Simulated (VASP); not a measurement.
Input:

```
Sn
1.0
    0.00000     3.24450     3.24450
    3.24450     0.00000     3.24450
    3.24450     3.24450     0.00000
Sn
2
Cartesian
  0.00000   0.00000   0.00000
  1.62225   1.62225   1.62225
```

The numbers are results of optB86b-vdW, VASP's PBE PAW potentials (set 64) (plane waves; VASP), not measurements. Numerical set-up: 520 eV cut-off, 6×6×6 Γ-centred mesh, Gaussian smearing of 0.050 eV, potentials Sn_d.

Energy and stress use the plane-wave basis of the starting cell.

Q: The ions, cell shape and volume are relaxed. Give the cell that the relaxation ends in.

A: 
```
Sn
1.0
    0.00000     3.29490     3.29490
    3.29490     0.00000     3.29490
    3.29490     3.29490     0.00000
Sn
2
Direct
  0.00000   0.00000   0.00000
  0.25000   0.25000   0.25000
```
Space group Fd-3m (227), at a tolerance of 0.03 Å.

Q: How do energy and volume change from the first to the last step?

A: The energy (σ→0) changes by -9.8 meV/atom and the volume by +4.7 %, in 3 ionic steps.

```
step  E(σ→0) (eV)  max force (eV/Å)  pressure (GPa)  volume (Å³)
----  -----------  ----------------  --------------  -----------
1         -1.2947             0.000            2.04        68.31
2         -1.3122             0.000           -0.60        72.70
3         -1.3144             0.000            0.00        71.54
```

The compound is Sn in the diamond structure, grey tin, stable below 13 °C. This run relaxes it. Symmetry was kept, so distortions that lower it aren't found.
